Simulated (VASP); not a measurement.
```yaml
crystal:
  lattice:
    - [4.78046, 0.00000, 0.00000]
    - [-2.39023, 4.14000, 0.00000]
    - [0.00000, 0.00000, 13.02016]
  atoms:
    - { symbol: Te, position: [0.00000, 0.00000, 0.25000] }
    - { symbol: Te, position: [0.00000, 0.00000, 0.75000] }
    - { symbol: Te, position: [0.33333, 0.66667, 0.25000] }
    - { symbol: Te, position: [0.66667, 0.33333, 0.75000] }
```

The base run (VASP): PBE GGA, plane waves, VASP's PBE PAW potentials (set 64). Settings: 400 eV cut-off, 5×5×2 Γ-centred mesh, Gaussian smearing of 0.050 eV, EDIFF = 1E-6, potentials Te.

The cell is a hypothetical graphite-type crystal of tellurium, with two flat layers evenly spaced along c; it isn't tellurium's stable chain structure.

One setting is varied; ΔE counts from the base run. The base run took about 50 core-seconds. The timings are rough (shared machines, no repeats); factors under 2 mean little.

```json
[
 {"setting": "EDIFF = 1E-2", "cost over the base run": "about 1/2", "electronic steps": "7", "ΔE (meV/atom)": "-0.9"},
 {"setting": "EDIFF = 1E-3", "cost over the base run": "within a factor of 2", "electronic steps": "9", "ΔE (meV/atom)": "0.1"},
 {"setting": "EDIFF = 1E-4", "cost over the base run": "within a factor of 2", "electronic steps": "9", "ΔE (meV/atom)": "0.1"},
 {"setting": "EDIFF = 1E-5", "cost over the base run": "within a factor of 2", "electronic steps": "11", "ΔE (meV/atom)": "0.0"},
 {"setting": "base run", "cost over the base run": "reference", "electronic steps": "12", "ΔE (meV/atom)": "0.0"},
 {"setting": "EDIFF = 1E-8", "cost over the base run": "within a factor of 2", "electronic steps": "17", "ΔE (meV/atom)": "0.0"}
]
```

Left out are runs that failed, have no time on record or changed the cell.

The structure was generated, not measured.
